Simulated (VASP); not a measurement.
Here is the system:

```xyz
5
Lattice="3.5561 0.0000 0.0000 -1.7781 3.0797 0.0000 0.0000 0.0000 29.7576" Properties=species:S:1:pos:R:3 pbc="T T T"
Pb     1.7781     1.0266     9.1390
Pb     0.0000     2.0531    11.8866
Pb     0.0000     0.0000    14.8788
Pb     1.7781     1.0266    17.8710
Pb     0.0000     2.0531    20.6187
```

The numbers are results of PBE GGA, VASP's PBE PAW potentials (set 64) (plane waves; VASP), not measurements. Numerical set-up: PREC = Normal, 400 eV cut-off, 9×9×1 Γ-centred mesh, first-order Methfessel-Paxton smearing of 0.10 eV, potentials Pb_d.

Unless said otherwise, spin-orbit coupling is left out, though it shifts the bands of the heavy elements here.

### Question
Predict the energy per atom (σ→0), band gap (on the k-mesh) with the smallest direct gap where there is one.

### Answer

- band gap (on the k-mesh): none (metal, semimetal or under 0.01 eV)
- energy per atom (σ→0): -3.493 eV/atom

The absolute energy has meaning only against runs of the same code, potentials and settings.

The cell is a thin slab with vacuum, built from Pb (fcc): (111) face.
